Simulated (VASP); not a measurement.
VS (relaxed from the NiAs type structure, space group P6_3/mmc): computed properties

Calculation: PBEsol GGA, VASP's PBE PAW potentials (set 64) (plane waves; VASP).

For VS, the space group is P6_3/mmc (194) and the cell comes out as a = b = 3.1216 Å, c = 6.0400 Å, α = β = 90.00°, γ = 120.00°. The volume per atom is 12.74 Å^3/atom and the band gap (over mesh and band path) comes out as none (metal, semimetal or under 0.01 eV). The cell moment is 0.00 μB and the density is 5.41 g/cm³.

```xyz
4
Lattice="3.1216 0.0000 0.0000 -1.5608 2.7033 0.0000 0.0000 0.0000 6.0400" Properties=species:S:1:pos:R:3 pbc="T T T"
V     -1.5608     2.7033     0.0000
V     -1.5608     2.7033     3.0200
S      0.0000     1.8022     1.5100
S      1.5608     0.9011     4.5300
```

The structure was generated: VS was put into the NiAs type type (P6_3/mmc), which need not be its known phase. It was relaxed first, which changed the volume by -39 %. Symmetry was kept, so distortions that lower it aren't found.
